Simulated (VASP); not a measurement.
Output of a VASP run:

File OSZICAR:
```
       N       E                     dE             d eps       ncg     rms          rms(c)
DAV:   1     0.122010683143E+03    0.12201E+03   -0.10782E+04   320   0.122E+03
DAV:   2    -0.233223403986E+02   -0.14533E+03   -0.14435E+03   376   0.335E+02
DAV:   3    -0.374191264763E+02   -0.14097E+02   -0.14023E+02   624   0.731E+01
DAV:   4    -0.382139072860E+02   -0.79478E+00   -0.79135E+00   456   0.175E+01
DAV:   5    -0.382567494910E+02   -0.42842E-01   -0.42839E-01   488   0.273E+00    0.919E+00
DAV:   6    -0.250376794820E+02    0.13219E+02   -0.28340E+01   488   0.297E+01    0.512E+00
DAV:   7    -0.250775916450E+02   -0.39912E-01   -0.35720E+00   368   0.191E+01    0.435E+00
DAV:   8    -0.262839538633E+02   -0.12064E+01   -0.31190E+00   480   0.204E+01    0.351E+00
DAV:   9    -0.250366234147E+02    0.12473E+01   -0.17034E+00   320   0.160E+01    0.176E+00
DAV:  10    -0.249538471378E+02    0.82776E-01   -0.45923E-01   320   0.850E+00    0.146E+00
DAV:  11    -0.248848682529E+02    0.68979E-01   -0.52073E-01   400   0.776E+00    0.721E-01
DAV:  12    -0.248502263918E+02    0.34642E-01   -0.10527E-01   352   0.475E+00    0.638E-01
DAV:  13    -0.248840024509E+02   -0.33776E-01   -0.10789E-01   408   0.367E+00    0.285E-01
DAV:  14    -0.248955703973E+02   -0.11568E-01   -0.16322E-02   496   0.120E+00    0.334E-01
DAV:  15    -0.249012293991E+02   -0.56590E-02   -0.66159E-03   320   0.767E-01    0.291E-01
DAV:  16    -0.248899554223E+02    0.11274E-01   -0.20737E-02   320   0.122E+00    0.163E-01
DAV:  17    -0.248907054895E+02   -0.75007E-03   -0.34451E-03   456   0.376E-01    0.878E-02
DAV:  18    -0.248907698450E+02   -0.64356E-04   -0.71442E-05   376   0.853E-02    0.908E-02
DAV:  19    -0.248906334815E+02    0.13636E-03   -0.10300E-05   384   0.303E-02    0.902E-02
DAV:  20    -0.248905939232E+02    0.39558E-04   -0.15529E-03   440   0.371E-01    0.795E-02
DAV:  21    -0.248906001401E+02   -0.62169E-05   -0.20584E-04   344   0.182E-01    0.764E-02
DAV:  22    -0.248906055120E+02   -0.53719E-05   -0.14777E-05   568   0.300E-02    0.641E-02
DAV:  23    -0.248906034171E+02    0.20950E-05   -0.40544E-07   384   0.749E-03    0.667E-02
DAV:  24    -0.248906218754E+02   -0.18458E-04   -0.65470E-05   440   0.701E-02    0.156E-02
DAV:  25    -0.248906211332E+02    0.74221E-06   -0.23956E-05   352   0.579E-02    0.881E-03
DAV:  26    -0.248906160029E+02    0.51304E-05   -0.44182E-06   440   0.280E-02    0.968E-03
DAV:  27    -0.248906171569E+02   -0.11541E-05   -0.11506E-06   352   0.134E-02    0.892E-03
DAV:  28    -0.248906177992E+02   -0.64229E-06   -0.15126E-06   312   0.112E-02    0.537E-03
DAV:  29    -0.248906185477E+02   -0.74850E-06   -0.10791E-06   272   0.933E-03    0.266E-03
DAV:  30    -0.248906184734E+02    0.74323E-07   -0.14350E-07   320   0.473E-03
   1 F= -.24890618E+02 E0= -.24890618E+02  d E =-.217445E-13
```

File OUTCAR:
```
------------------------ aborting loop because EDIFF is reached ----------------------------------------
  FORCE on cell =-STRESS in cart. coord.  units (eV):
  Direction    XX          YY          ZZ          XY          YZ          ZX
  --------------------------------------------------------------------------------------
  Total        0.9189866      0.9189866      0.9189866      0.0000000      0.0000000      0.0000000
  in kB       15.4636317     15.4636317     15.4636317      0.0000000      0.0000000      0.0000000
  external PRESSURE =      15.4636317 kB  Pullay stress =       0.0000000 kB
  volume of cell :       95.22
      direct lattice vectors                 reciprocal lattice vectors
     0.000000000  3.624316330  3.624316330    -0.137957053  0.137957053  0.137957053
     3.624316330  0.000000000  3.624316330     0.137957053 -0.137957053  0.137957053
     3.624316330  3.624316330  0.000000000     0.137957053  0.137957053 -0.137957053
 POSITION                                       TOTAL-FORCE (eV/Angst)
 -----------------------------------------------------------------------------------
      1.81216      1.81216      1.81216        -0.000000     -0.000000     -0.000000
      5.43647      5.43647      5.43647         0.000000      0.000000     -0.000000
      0.00000      0.00000      0.00000         0.000000      0.000000      0.000000
 -----------------------------------------------------------------------------------
    total drift:                               -0.000000     -0.000000      0.000000
  FREE ENERGIE OF THE ION-ELECTRON SYSTEM (eV)
  ---------------------------------------------------
  free  energy   TOTEN  =       -24.8906184734 eV

  energy  without entropy=      -24.8906184734  energy(sigma->0) =      -24.89061847
```
(Selected blocks of OUTCAR.)

POSCAR:
```
K2S
1
    0.0000000000     3.6243163302     3.6243163302
    3.6243163302     0.0000000000     3.6243163302
    3.6243163302     3.6243163302     0.0000000000
K S
2 1
Direct
  0.2500000000   0.2500000000   0.2500000000
  0.7500000000   0.7500000000   0.7500000000
  0.0000000000   0.0000000000   0.0000000000
```

Task: Reconstruct the remaining input files.

Result: Several could match; the one computed here: the input of the run itself, MS2 meta-GGA, plane waves, VASP's PBE PAW potentials (set 64).

**INCAR**
```
ALGO = Normal
EDIFF = 1E-7
ENCUT = 520
ISIF = 2
ISMEAR = 0
LASPH = T
LCHARG = F
LMIXTAU = T
LREAL = F
LWAVE = F
METAGGA = MS2
NELM = 100
PREC = Accurate
SIGMA = 0.05
SYSTEM = K2S
```

KPOINTS:
```
Automatic mesh
0
Gamma
5 5 5
0 0 0
```

POTCAR, in this order: K_sv S (PBE.64 set). Program: vasp_std.

The compound is K2S in the antifluorite structure. This cell is one point of a volume scan, at 0.94 of the reference volume.
